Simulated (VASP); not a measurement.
Level of theory: PBEsol GGA, VASP's PBE PAW potentials (set 64) (plane waves; VASP).

Input for VASP

POSCAR:
```
TmTe
1.0
  0.0000000000   3.0280000000   3.0280000000
  3.0280000000   0.0000000000   3.0280000000
  3.0280000000   3.0280000000   0.0000000000
Tm Te
1 1
Cart
  3.0280000000   3.0280000000   3.0280000000
  0.0000000000   0.0000000000   0.0000000000
```

KPOINTS:
```
Automatic mesh
0
gamma
 6 6 6
```

**INCAR**
```
ALGO=Normal
EDIFF=1E-6
ENCUT=300
GGA=PS
ISIF=2
ISMEAR=-1
ISPIN=2
LASPH=.True.
LCHARG=.False.
LMAXMIX=6
LORBIT=11
LREAL=.False.
LWAVE=.False.
NELM=100
PREC=Accurate
SIGMA=0.05
SYSTEM=TmTe
```

POTCAR, in this order: Tm Te (PBE.64 set). Program: vasp_std. The INCAR's line for the spin-polarised start is left out here.

Output of the run:

**OUTCAR**
```
 ion  position               nearest neighbor table
   1  0.500  0.500  0.500-   2 3.03   2 3.03   2 3.03   2 3.03   2 3.03   2 3.03
   2  0.000  0.000  0.000-   1 3.03   1 3.03   1 3.03   1 3.03   1 3.03   1 3.03
  LATTYP: Found a face centered cubic cell.
 ALAT       =     6.0560000000
 Subroutine PRICEL returns:
 Original cell was already a primitive cell.
 Subroutine GETGRP returns: Found 48 space group operations
The static configuration has the point symmetry O_h .
The dynamic configuration has the point symmetry O_h .
The overall configuration has the point symmetry O_h .
 Subroutine INISYM returns: Found 48 space group operations
 Subroutine IBZKPT returns following result:
 Found     16 irreducible k-points:

 Following reciprocal coordinates:
            Coordinates               Weight
  0.000000  0.000000  0.000000      1.000000
  0.166667  0.000000  0.000000      8.000000
  0.333333  0.000000  0.000000      8.000000
  0.500000  0.000000  0.000000      4.000000
  0.166667  0.166667  0.000000      6.000000
  0.333333  0.166667  0.000000     24.000000
  0.500000  0.166667  0.000000     24.000000
 -0.333333  0.166667  0.000000     24.000000
 -0.166667  0.166667  0.000000     12.000000
  0.333333  0.333333  0.000000      6.000000
  0.500000  0.333333  0.000000     24.000000
 -0.333333  0.333333  0.000000     12.000000
  0.500000  0.500000  0.000000      3.000000
  0.500000  0.333333  0.166667     24.000000
 -0.333333  0.333333  0.166667     24.000000
 -0.333333  0.500000  0.166667     12.000000
   k-points           NKPTS =     16   k-points in BZ     NKDIM =     16   number of bands    NBANDS=     19
   number of dos      NEDOS =    301   number of ions     NIONS =      2
   total plane-waves  NPLWV =  13824
   dimension x,y,z NGX =    24 NGY =   24 NGZ =   24
   dimension x,y,z NGXF=    48 NGYF=   48 NGZF=   48
   ions per type =               1   1
   PREC   = accura    normal or accurate (medium, high low for compatibility)
...
```

OSZICAR:
```
       N       E                     dE             d eps       ncg     rms          rms(c)
DAV:   1     0.129912245237E+03    0.12991E+03   -0.83696E+03  1494   0.292E+03
DAV:   2     0.817182878679E+01   -0.12174E+03   -0.11831E+03  1442   0.339E+02
DAV:   3    -0.805596411821E+01   -0.16228E+02   -0.16031E+02  1608   0.993E+01
DAV:   4    -0.108460372627E+02   -0.27901E+01   -0.27713E+01  2283   0.345E+01
DAV:   5    -0.109244130889E+02   -0.78376E-01   -0.78308E-01  1767   0.781E+00    0.254E+01
DAV:   6    -0.114061027663E+02   -0.48169E+00   -0.54293E+00  1385   0.293E+01    0.180E+01
DAV:   7    -0.115360546530E+02   -0.12995E+00   -0.14834E+01  1383   0.558E+01    0.174E+01
DAV:   8    -0.110991681492E+02    0.43689E+00   -0.74922E-01  1705   0.223E+01    0.692E+00
DAV:   9    -0.110228941410E+02    0.76274E-01   -0.31443E-01  1945   0.921E+00    0.381E+00
DAV:  10    -0.110066536548E+02    0.16240E-01   -0.52066E-02  2210   0.315E+00    0.293E+00
DAV:  11    -0.109928806641E+02    0.13773E-01   -0.97964E-03  2330   0.137E+00    0.256E+00
DAV:  12    -0.109583887794E+02    0.34492E-01   -0.60025E-02  1672   0.296E+00    0.172E+00
DAV:  13    -0.109868787496E+02   -0.28490E-01   -0.12921E-01  1938   0.261E+00    0.132E+00
DAV:  14    -0.109863222927E+02    0.55646E-03   -0.38689E-03  1934   0.106E+00    0.138E+00
DAV:  15    -0.109761517161E+02    0.10171E-01   -0.16385E-03  2030   0.848E-01    0.124E+00
DAV:  16    -0.109588144416E+02    0.17337E-01   -0.14791E-02  1780   0.226E+00    0.792E-01
DAV:  17    -0.109597627063E+02   -0.94826E-03   -0.10729E-02  1844   0.152E+00    0.574E-01
DAV:  18    -0.109584678171E+02    0.12949E-02   -0.32617E-03  1899   0.113E+00    0.275E-01
DAV:  19    -0.109583265035E+02    0.14131E-03   -0.76799E-04  1919   0.403E-01    0.141E-01
DAV:  20    -0.109583432596E+02   -0.16756E-04   -0.10725E-04  2051   0.104E-01    0.115E-01
DAV:  21    -0.109583498467E+02   -0.65871E-05   -0.97760E-05  1931   0.113E-01    0.607E-02
DAV:  22    -0.109583479959E+02    0.18508E-05   -0.15844E-05  1794   0.644E-02    0.290E-02
DAV:  23    -0.109583485532E+02   -0.55725E-06   -0.24811E-05  1661   0.582E-02    0.236E-02
DAV:  24    -0.109583483574E+02    0.19578E-06   -0.29757E-06  1589   0.167E-02
   1 F= -.10958348E+02 E0= -.10914025E+02  d E =-.886471E-01  mag=     1.1240
```

File OUTCAR:
```
------------------------ aborting loop because EDIFF is reached ----------------------------------------
  FORCE on cell =-STRESS in cart. coord.  units (eV):
  Direction    XX          YY          ZZ          XY          YZ          ZX
  --------------------------------------------------------------------------------------
  Total       -0.1722984     -0.1722984     -0.1722984     -0.0000000      0.0000000     -0.0000000
  in kB       -4.9715769     -4.9715769     -4.9715769     -0.0000000      0.0000000     -0.0000000
  external PRESSURE =      -4.9715769 kB  Pullay stress =       0.0000000 kB
  volume of cell :       55.53
      direct lattice vectors                 reciprocal lattice vectors
     0.000000000  3.028000000  3.028000000    -0.165125495  0.165125495  0.165125495
     3.028000000  0.000000000  3.028000000     0.165125495 -0.165125495  0.165125495
     3.028000000  3.028000000  0.000000000     0.165125495  0.165125495 -0.165125495
  FREE ENERGIE OF THE ION-ELECTRON SYSTEM (eV)
  ---------------------------------------------------
  free  energy   TOTEN  =       -10.9583483574 eV

  energy  without entropy=      -10.8697012114  energy(sigma->0) =      -10.91402478

 total charge

# of ion       s       p       d       f       tot
--------------------------------------------------
    1        2.101   5.976   0.417  12.581  21.075
    2        1.337   2.174   0.032   0.000   3.543
--------------------------------------------------
tot          3.438   8.150   0.449  12.581  24.618

 magnetization (x)

# of ion       s       p       d       f       tot
--------------------------------------------------
    1        0.001  -0.014  -0.013   1.197   1.172
    2        0.000   0.004  -0.005   0.000   0.000
--------------------------------------------------
tot          0.001  -0.010  -0.018   1.197   1.172
```
(Selected blocks of OUTCAR.)

File OUTCAR:
```
 val. band max:        5.7726816575   @ k =   0.1667   0.1667   0.0000

 cond. band min:       5.8013078315   @ k =   0.5000   0.5000   0.0000


 Fermi energy:         5.7940882532

 spin component 1

 k-point     1 :       0.0000    0.0000    0.0000
  band No.  band energies     occupation
      1     -44.8077      1.00000
      2     -18.1168      1.00000
      3     -18.1168      1.00000
      4     -18.1168      1.00000
      5      -7.0416      1.00000
      6       3.7214      1.00000
      7       3.7214      1.00000
      8       3.7214      1.00000
      9       4.2284      1.00000
     10       4.8558      1.00000
     11       4.8558      1.00000
     12       4.8558      1.00000
     13       5.3045      0.99994
     14       5.3045      0.99994
     15       5.3045      0.99994
     16       6.7985      0.00000
     17       6.7985      0.00000
     18       6.7985      0.00000
     19       7.6735      0.00000

 k-point     2 :       0.1667    0.0000    0.0000
  band No.  band energies     occupation
      1     -44.8070      1.00000
      2     -18.1514      1.00000
      3     -18.1181      1.00000
      4     -18.1181      1.00000
      5      -6.7772      1.00000
      6       2.5086      1.00000
      7       3.3525      1.00000
      8       3.3525      1.00000
      9       4.2345      1.00000
     10       4.8194      1.00000
     11       4.8317      1.00000
     12       4.8318      1.00000
     13       4.8570      1.00000
     14       4.9204      1.00000
     15       4.9204      1.00000
     16       6.9957      0.00000
     17       7.2803      0.00000
     18       7.2803      0.00000
     19       8.8367      0.00000

 k-point     3 :       0.3333    0.0000    0.0000
  band No.  band energies     occupation
      1     -44.8056      1.00000
      2     -18.2183      1.00000
      3     -18.1210      1.00000
      4     -18.1210      1.00000
      5      -6.1589      1.00000
...
```

At this cut-off the stress carries a Pulay error, which pulls relaxed volumes low. The run has a spin-polarised start, with one Tm per cell and so ferromagnetic order. Tm's 4f electrons are in the valence without a Hubbard U, and plain GGAs treat such localised shells poorly: here partly filled 4f bands lie at the Fermi level and the result is a metal. The "val. band max" and "cond. band min" lines are only the mesh's levels on either side of the Fermi energy, not the edges of a gap. Unless said otherwise, spin-orbit coupling is left out, though it shifts the bands of the heavy elements here.

The structure comes from a computed database's TmTe entry (Fm-3m); how it stands against other phases isn't given here. The cell was not relaxed at this level, and it is clearly smaller than the measured cell of TmTe at ambient pressure, which is a semiconductor with mostly divalent Tm. The metal found here is therefore that of a compressed cell as well as of a plain GGA.
